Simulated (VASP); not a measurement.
Level of theory: PBEsol GGA, VASP's PBE PAW potentials (set 64) (plane waves; VASP).

VASP ran on this input.

**INCAR**
```
SYSTEM = HgTe
PREC = Accurate
ENCUT = 500
EDIFF = 1E-6
NELM = 100
ALGO = Normal
LREAL = .FALSE.
LASPH = .TRUE.
ISMEAR = 1
SIGMA = 0.1
GGA = PS
LMAXMIX = 6
LWAVE = .FALSE.
LCHARG = .FALSE.
IBRION = 2
ISIF = 3
NSW = 30
EDIFFG = -0.01
LATTICE_CONSTRAINTS = .FALSE. .FALSE. .TRUE.
```

### KPOINTS
```
Automatic mesh
0
Gamma
7 7 5
0 0 0
```

File POSCAR:
```
HgTe
1.0
  4.7024905899   0.0000000000   0.0000000000
  0.0000000000   4.7024905899   0.0000000000
  0.0000000000   0.0000000000   6.3206823887
Hg Te
2 2
direct
  0.0000000000   0.0000000000   0.0000000000
  0.5000000000   0.5000000000   0.5000000000
  0.5000000000   0.0000000000   0.2500000000
  0.0000000000   0.5000000000   0.7500000000
```

POTCAR, in this order: Hg Te (PBE.64 set). Program: vasp_std.

What VASP printed:

OSZICAR:
```
       N       E                     dE             d eps       ncg     rms          rms(c)
DAV:   1     0.233384968339E+03    0.23338E+03   -0.15543E+04  1320   0.137E+03
DAV:   2     0.354134894089E+01   -0.22984E+03   -0.22377E+03  1428   0.312E+02
DAV:   3    -0.902612650968E+01   -0.12567E+02   -0.12301E+02  1560   0.720E+01
DAV:   4    -0.919817087854E+01   -0.17204E+00   -0.17198E+00  1660   0.782E+00
DAV:   5    -0.919973344395E+01   -0.15626E-02   -0.15623E-02  1554   0.786E-01    0.104E+01
DAV:   6    -0.875627242895E+01    0.44346E+00   -0.12349E+00  1422   0.129E+01    0.807E+00
DAV:   7    -0.874588642861E+01    0.10386E-01   -0.38914E-01  1392   0.369E+00    0.294E+00
DAV:   8    -0.873981448322E+01    0.60719E-02   -0.47184E-02  1422   0.231E+00    0.854E-01
DAV:   9    -0.873970164817E+01    0.11284E-03   -0.44200E-03  1464   0.718E-01    0.268E-01
DAV:  10    -0.873961112632E+01    0.90522E-04   -0.48141E-04  1504   0.221E-01    0.533E-02
DAV:  11    -0.873962385810E+01   -0.12732E-04   -0.24163E-04  1410   0.134E-01    0.524E-02
DAV:  12    -0.873961834419E+01    0.55139E-05   -0.22484E-05  1446   0.461E-02    0.401E-02
DAV:  13    -0.873961586237E+01    0.24818E-05   -0.21239E-05  1416   0.342E-02    0.235E-02
DAV:  14    -0.873961618254E+01   -0.32017E-06   -0.25635E-06  1170   0.120E-02
   1 F= -.87396162E+01 E0= -.87397076E+01  d E =-.873962E+01
```

OUTCAR:
```
------------------------ aborting loop because EDIFF is reached ----------------------------------------
  FORCE on cell =-STRESS in cart. coord.  units (eV):
  Direction    XX          YY          ZZ          XY          YZ          ZX
  --------------------------------------------------------------------------------------
  Total       -0.6216143     -0.6216143      0.0028327      0.0000000      0.0000000      0.0000000
  in kB       -7.1254406     -7.1254406      0.0324707      0.0000000      0.0000000      0.0000000
  external PRESSURE =      -4.7394702 kB  Pullay stress =       0.0000000 kB
  volume of cell :      139.77
      direct lattice vectors                 reciprocal lattice vectors
     4.702490590  0.000000000  0.000000000     0.212653270  0.000000000  0.000000000
     0.000000000  4.702490590  0.000000000     0.000000000  0.212653270  0.000000000
     0.000000000  0.000000000  6.320682389     0.000000000  0.000000000  0.158210766
 POSITION                                       TOTAL-FORCE (eV/Angst)
 -----------------------------------------------------------------------------------
      0.00000      0.00000      0.00000         0.000000     -0.000000      0.000000
      2.35125      2.35125      3.16034        -0.000000      0.000000      0.000000
      2.35125      0.00000      1.58017         0.000000      0.000000     -0.000000
      0.00000      2.35125      4.74051         0.000000      0.000000     -0.000000
 -----------------------------------------------------------------------------------
    total drift:                                0.000000      0.000000      0.000000
  FREE ENERGIE OF THE ION-ELECTRON SYSTEM (eV)
  ---------------------------------------------------
  free  energy   TOTEN  =        -8.7396161825 eV

  energy  without entropy=       -8.7398903312  energy(sigma->0) =       -8.73970757

 reached required accuracy - stopping structural energy minimisation
```
(Selected blocks of OUTCAR.)

The compound is HgTe in the zinc blende structure. This cell is a film held at an in-plane strain of +2 % and +2 %.
